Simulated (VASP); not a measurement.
Given:

```xyz
6
Lattice="3.6759 0.0000 0.0000 -1.8379 3.1834 0.0000 0.0000 0.0000 12.3390" Properties=species:S:1:pos:R:3 pbc="T T T"
Sn     0.0000     2.1223     7.7120
Sn     1.8379     1.0611     1.5425
S      1.8379     1.0611     9.1728
S      0.0000     2.1223     3.0033
S      0.0000     0.0000     0.0813
S      0.0000     0.0000     6.2508
```

Level of theory: LDA (Ceperley-Alder, Perdew-Zunger), VASP's LDA PAW potentials (set 64) (plane waves; VASP). Settings: 300 eV cut-off, 5×5×2 Γ-centred mesh, Gaussian smearing of 0.010 eV, potentials Sn_d S.

At this cut-off the stress carries a Pulay error, which pulls relaxed volumes low.

Q: Give the stress tensor in GPa (positive for a compressed cell).

A: 
```
-2.68   0.00   0.00
 0.00  -2.68   0.00
 0.00   0.00  -2.10
```
The pressure is its mean diagonal, -2.48 GPa.

The structure comes from a computed database's SnS2 entry (P6_3mc); how it stands against other phases isn't given here. The cell was not relaxed at this level.
